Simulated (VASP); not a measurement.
# TiAs (CsCl type) (Pm-3m) in VASP: single point with PBE

Aim: the single point of TiAs (CsCl type) with PBE.

All numbers are computed with VASP 6.6.1; they aren't measurements. Logs are shortened: lines on timing, memory, paths and dates and some standing lists are left out, and cuts for length are marked.

**1. The cell of the first run**

Symmetry: Pm-3m, No. 221, cubic system. The conventional cell has a = 3.258 Å, b = 3.258 Å, c = 3.258 Å, α = 90.00°, β = 90.00°, γ = 90.00°. Within 3.7 Å of Ti (site symmetry m-3m) lie 8 As at 2.82 Å and 6 Ti at 3.26 Å. Within 3.7 Å of As (site symmetry m-3m) lie 8 Ti at 2.82 Å and 6 As at 3.26 Å.

**2. Single point, PBE (17.29 Å³/atom)**

File INCAR:

```
PREC     = Accurate       # precision mode
ENCUT    = 500            # plane-wave cutoff, eV
EDIFF    = 1E-6           # SCF threshold, eV
ISMEAR   = -1             # smearing method
SIGMA    = 0.03           # smearing width, eV
LREAL    = F              # projectors in reciprocal space
LASPH    = T              # aspherical terms in the spheres
NELM     = 120            # most SCF steps
ALGO     = Normal         # electronic algorithm
ISIF     = 2              # what is computed and relaxed
LWAVE    = F              # write WAVECAR
LCHARG   = F              # write CHGCAR
GGA      = PE             # functional
NBANDS   = 16             # bands
GGA_COMPAT= F
```

File KPOINTS:

```
Automatic mesh
0
Gamma
  12 12 12
```

File POSCAR:

```
TiAs
1.0
    3.2577875696      0.0000000000      0.0000000000
    0.0000000000      3.2577875696      0.0000000000
    0.0000000000      0.0000000000      3.2577875696
Ti As
1 1
Direct
    0.0000000000      0.0000000000      0.0000000000
    0.5000000000      0.5000000000      0.5000000000
```

Potentials or basis: VASP PAW PBE potentials, release 64 (Ti_sv, As).

The run is started by

```sh
$ cat potpaw_PBE.64/Ti_sv/POTCAR potpaw_PBE.64/As/POTCAR > POTCAR
$ mpirun -np 1 vasp_std > vasp.out
```

OUTCAR:

```text
PREC = Accurate
   ENCUT = 500
   EDIFF = 1E-6
   ISMEAR = -1
   LREAL = F
   LASPH = T
   NELM = 120
   ISIF = 2
   GGA = PE

 ion  position               nearest neighbor table
   1  0.000  0.000  0.000-   2 2.82   2 2.82   2 2.82   2 2.82   2 2.82   2 2.82   2 2.82   2 2.82

   2  0.500  0.500  0.500-   1 2.82   1 2.82   1 2.82   1 2.82   1 2.82   1 2.82   1 2.82   1 2.82

  LATTYP: Found a simple cubic cell.
 ALAT       =     3.2577875696

  Lattice vectors:

 A1 = (   3.2577875696,   0.0000000000,   0.0000000000)
 A2 = (   0.0000000000,   3.2577875696,   0.0000000000)
 A3 = (   0.0000000000,   0.0000000000,   3.2577875696)

Analysis of symmetry for initial positions (statically):
=====================================================================
 Subroutine PRICEL returns:
 Original cell was already a primitive cell.

 Routine SETGRP: Setting up the symmetry group for a
 simple cubic supercell.

 Subroutine GETGRP returns: Found 48 space group operations
 (whereof 48 operations were pure point group operations)
 out of a pool of 48 trial point group operations.

The static configuration has the point symmetry O_h .

Analysis of symmetry for dynamics (positions and initial velocities):
=====================================================================
 Subroutine PRICEL returns:
 Original cell was already a primitive cell.

 Routine SETGRP: Setting up the symmetry group for a
 simple cubic supercell.

 Subroutine GETGRP returns: Found 48 space group operations
 (whereof 48 operations were pure point group operations)
 out of a pool of 48 trial point group operations.

The dynamic configuration has the point symmetry O_h .

 Subroutine INISYM returns: Found 48 space group operations
 (whereof 48 operations are pure point group operations),
 and found     1 'primitive' translations

----------------------------------------------------------------------------------------

                                     Primitive cell

  volume of cell :      34.5755

  direct lattice vectors                    reciprocal lattice vectors
     3.257787570  0.000000000  0.000000000     0.306956785  0.000000000  0.000000000
     0.000000000  3.257787570  0.000000000     0.000000000  0.306956785  0.000000000
     0.000000000  0.000000000  3.257787570     0.000000000  0.000000000  0.306956785

  length of vectors
     3.257787570  3.257787570  3.257787570     0.306956785  0.306956785  0.306956785

  position of ions in fractional coordinates (direct lattice)
     0.000000000  0.000000000  0.000000000
     0.500000000  0.500000000  0.500000000

  ion indices of the primitive-cell ions
   primitive index   ion index
                 1           1
                 2           2

----------------------------------------------------------------------------------------

 KPOINTS: Automatic mesh

Automatic generation of k-mesh.
 Grid dimensions read from file:
 generate k-points for:   12   12   12

 Generating k-lattice:

  Cartesian coordinates                     Fractional coordinates (reciprocal lattice)
     0.025579732  0.000000000  0.000000000     0.083333333  0.000000000  0.000000000
     0.000000000  0.025579732  0.000000000     0.000000000  0.083333333  0.000000000
     0.000000000  0.000000000  0.025579732     0.000000000  0.000000000  0.083333333

  Length of vectors
     0.025579732  0.025579732  0.025579732

  Shift w.r.t. Gamma in fractional coordinates (k-lattice)
     0.000000000  0.000000000  0.000000000

 Subroutine IBZKPT returns following result:
 ===========================================

 Found     84 irreducible k-points:

 Following reciprocal coordinates:
            Coordinates               Weight
  0.000000  0.000000  0.000000      1.000000
  0.083333  0.000000  0.000000      6.000000
  0.166667  0.000000  0.000000      6.000000
  0.250000  0.000000  0.000000      6.000000
  0.333333  0.000000  0.000000      6.000000
  0.416667  0.000000  0.000000      6.000000
[... 16 lines left out ...]
  0.333333  0.333333  0.000000     12.000000
  0.416667  0.333333  0.000000     24.000000
 [... further k-points ...]
   k-points           NKPTS =     84   k-points in BZ     NKDIM =     84   number of bands    NBANDS=     16
   number of dos      NEDOS =    301   number of ions     NIONS =      2
   total plane-waves  NPLWV =  13824
   dimension x,y,z NGX =    24 NGY =   24 NGZ =   24
   dimension x,y,z NGXF=    48 NGYF=   48 NGZF=   48
   ions per type =               1   1
   NGX,Y,Z   is equivalent  to a cutoff of  12.25, 12.25, 12.25 a.u.
   NGXF,Y,Z  is equivalent  to a cutoff of  24.49, 24.49, 24.49 a.u.
 SYSTEM =  unknown system
   PREC   = accura    normal or accurate (medium, high low for compatibility)
   ISTART =      0    job   : 0-new  1-cont  2-samecut
   ICHARG =      2    charge: 1-file 2-atom 10-const
   ISPIN  =      1    spin polarized calculation?
   LNONCOLLINEAR =      F non collinear calculations
   LSORBIT =      F    spin-orbit coupling
   LASPH  =      T    aspherical Exc in radial PAW
   ENCUT  =  500.0 eV  36.75 Ry    6.06 a.u.   5.94  5.94  5.94*2*pi/ulx,y,z
   NELM   =    120;   NELMIN=  2; NELMDL= -5     # of ELM steps
   EDIFF  = 0.1E-05   stopping-criterion for ELM
   LREAL  =      F    real-space projection
[... 7 lines left out ...]
   TEBEG  =    0.0;   TEEND  =   0.0 temperature during run
   PSTRESS=    0.0 pullay stress
   NELECT =      17.0000    total number of electrons
   NUPDOWN=      -1.0000    fix difference up-down
   EMIN   =  10.00;   EMAX   =-10.00  energy-range for DOS
   EFERMI =   0.00;   METHOD = LEGACY
   ISMEAR =    -1;   SIGMA  =   0.03  broadening in eV -4-tet -1-fermi 0-gaus
   EFERMI_NEDOS =   21; number of points for ismear=-14 and -15
   IALGO  =     38    algorithm
   IMIX   =      4    mixing-type and parameters
     AMIX     =   0.40;   BMIX     =  1.00
     AMIX_MAG =   1.60;   BMIX_MAG =  1.00
  volume/ion in A,a.u.               =      17.29       116.66
  Fermi-wavevector in a.u.,A,eV,Ry     =   1.292117  2.441746 22.715815  1.669565
  Thomas-Fermi vector in A             =   2.423844
   LORBIT       =      0    0 simple, 1 ext, 2 COOP (PROOUT), +10 PAW based schemes
   GGA     = PE    functional components
   LHFCALC =     F    Hartree Fock is set to
   AEXX    =    0.0000 exact exchange contribution
   IVDW    =     0    specifies the selected vdW correction
   LEPSILON=     F    determine dielectric tensor
   LRPA    =     F    only Hartree local field effects (RPA)
 non-spin polarized calculation
  energy-cutoff  :      500.00
  volume of cell :       34.58
 maximum number of plane-waves:       912
 NGX is ok and might be reduce to    24
   NGX = 11   NGY = 11   NGZ = 11

 number of electron      17.0000009 magnetization

 Free energy of the ion-electron system (eV)
  ---------------------------------------------------
  ext. energy  EPLUGINS =         0.00000000
  ---------------------------------------------------
  free energy    TOTEN  =       -13.62091922 eV

  energy without entropy =      -13.61205009  energy(sigma->0) =      -13.61648466

 E-fermi :   7.8580     XC(G=0): -11.3262

 val. band max:        7.8556914440   @ k =   0.5000   0.2500   0.1667
 cond. band min:       7.8622957784   @ k =   0.1667   0.0000   0.0000
 fundamental gap:      0.0066043343
 Fermi energy:         7.8580329994

 k-point     1 :       0.0000    0.0000    0.0000
  band No.  band energies     occupation
      1     -49.1809      2.00000
      2     -25.3853      2.00000
      3     -25.3853      2.00000
      4     -25.3853      2.00000
      5      -5.0438      2.00000
      6       6.7414      2.00000
[... 8 lines left out ...]
     15      16.7100      0.00000
     16      16.7100      0.00000

 k-point     2 :       0.0833    0.0000    0.0000
  band No.  band energies     occupation
      1     -49.1802      2.00000
      2     -25.3941      2.00000
      3     -25.3844      2.00000
      4     -25.3844      2.00000
      5      -4.9597      2.00000
      6       6.3573      2.00000
[... 8 lines left out ...]
     15      16.5971      0.00000
     16      17.0342      0.00000

 k-point     3 :       0.1667    0.0000    0.0000
  band No.  band energies     occupation
      1     -49.1783      2.00000
      2     -25.4184      2.00000
      3     -25.3821      2.00000
      4     -25.3821      2.00000
      5      -4.7144      2.00000
      6       5.2890      2.00000
[... 8 lines left out ...]
     15      16.2815      0.00000
     16      18.0836      0.00000

 k-point     4 :       0.2500    0.0000    0.0000
  band No.  band energies     occupation
      1     -49.1757      2.00000
      2     -25.4513      2.00000
      3     -25.3789      2.00000
      4     -25.3789      2.00000
      5      -4.3326      2.00000
      6       3.9830      2.00000
[... 8 lines left out ...]
     15      15.8358      0.00000
     16      19.5391      0.00000

 k-point     5 :       0.3333    0.0000    0.0000
  band No.  band energies     occupation
      1     -49.1730      2.00000
      2     -25.4840      2.00000
      3     -25.3757      2.00000
      4     -25.3757      2.00000
      5      -3.8693      2.00000
      6       2.7724      2.00000
[... 8 lines left out ...]
     15      15.3755      0.00000
     16      18.7051      0.00000

 k-point     6 :       0.4167    0.0000    0.0000
  band No.  band energies     occupation
      1     -49.1711      2.00000
      2     -25.5079      2.00000
      3     -25.3734      2.00000
      4     -25.3734      2.00000
      5      -3.4423      2.00000
      6       1.8742      2.00000
[... 8 lines left out ...]
     15      15.0296      0.00000
     16      17.6394      0.00000
[... 267 lines left out ...]
 k-point    21 :       0.4167    0.2500    0.0000
  band No.  band energies     occupation
      1     -49.1659      2.00000
      2     -25.4980      2.00000
      3     -25.4359      2.00000
      4     -25.3681      2.00000
      5      -2.9935      2.00000
      6       2.6603      2.00000
[... 8 lines left out ...]
     15      16.0492      0.00000
     16      19.0902      0.00000

 k-point    22 :       0.5000    0.2500    0.0000
  band No.  band energies     occupation
      1     -49.1652      2.00000
      2     -25.5065      2.00000
      3     -25.4348      2.00000
      4     -25.3673      2.00000
      5      -2.8496      2.00000
      6       2.3740      2.00000
[... 8 lines left out ...]
     15      16.0060      0.00000
     16      18.9545      0.00000

 k-point    23 :       0.3333    0.3333    0.0000
  band No.  band energies     occupation
      1     -49.1653      2.00000
      2     -25.4719      2.00000
      3     -25.4686      2.00000
      4     -25.3674      2.00000
      5      -3.0063      2.00000
      6       3.6123      2.00000
[... 8 lines left out ...]
     15      16.4761      0.00000
     16      19.8324      0.00000

 k-point    24 :       0.4167    0.3333    0.0000
  band No.  band energies     occupation
      1     -49.1634      2.00000
      2     -25.4931      2.00000
      3     -25.4668      2.00000
      4     -25.3654      2.00000
      5      -2.7229      2.00000
      6       3.1691      2.00000
[... 8 lines left out ...]
     15      16.7402      0.00000
     16      19.5254      0.00000

 [... further k-points ...]

------------------------ aborting loop because EDIFF is reached ----------------------------------------

  FORCE on cell =-STRESS in cart. coord.  units (eV):
  Direction    XX          YY          ZZ          XY          YZ          ZX
  --------------------------------------------------------------------------------------
  -------------------------------------------------------------------------------------
  Total       -1.3077673     -1.3077673     -1.3077673      0.0000000      0.0000000      0.0000000
  in kB      -60.6000196    -60.6000196    -60.6000196      0.0000000      0.0000000      0.0000000
  external PRESSURE =     -60.6000196 kB  Pullay stress =       0.0000000 kB

 VOLUME and BASIS-vectors are now :
 -----------------------------------------------------------------------------
  energy-cutoff  :      500.00
  volume of cell :       34.58
      direct lattice vectors                 reciprocal lattice vectors
     3.257787570  0.000000000  0.000000000     0.306956785  0.000000000  0.000000000
     0.000000000  3.257787570  0.000000000     0.000000000  0.306956785  0.000000000
     0.000000000  0.000000000  3.257787570     0.000000000  0.000000000  0.306956785

 POSITION                                       TOTAL-FORCE (eV/Angst)
 -----------------------------------------------------------------------------------
      0.00000      0.00000      0.00000         0.000000      0.000000      0.000000
      1.62889      1.62889      1.62889         0.000000      0.000000      0.000000
 -----------------------------------------------------------------------------------
    total drift:                                0.000000      0.000000      0.000000

  FREE ENERGIE OF THE ION-ELECTRON SYSTEM (eV)
  ---------------------------------------------------
  free  energy   TOTEN  =       -13.6209192198 eV

  energy  without entropy=      -13.6120500924  energy(sigma->0) =      -13.61648466
```

It took 13 s on 1 thread of Intel Xeon 8481C, shared host; peak memory 0.17 GiB.

What came out:

| Property | Result |
| --- | --- |
| Free energy | -13.6209 eV |
| Pressure | -6.1 GPa |
| Band gap on the k mesh | zero (an odd number of electrons rules out a gap without spin polarisation) |

Caveat: the cell stands under tension; an odd number of electrons without spin polarisation forces a metal; a magnetic or distorted state may lie lower.
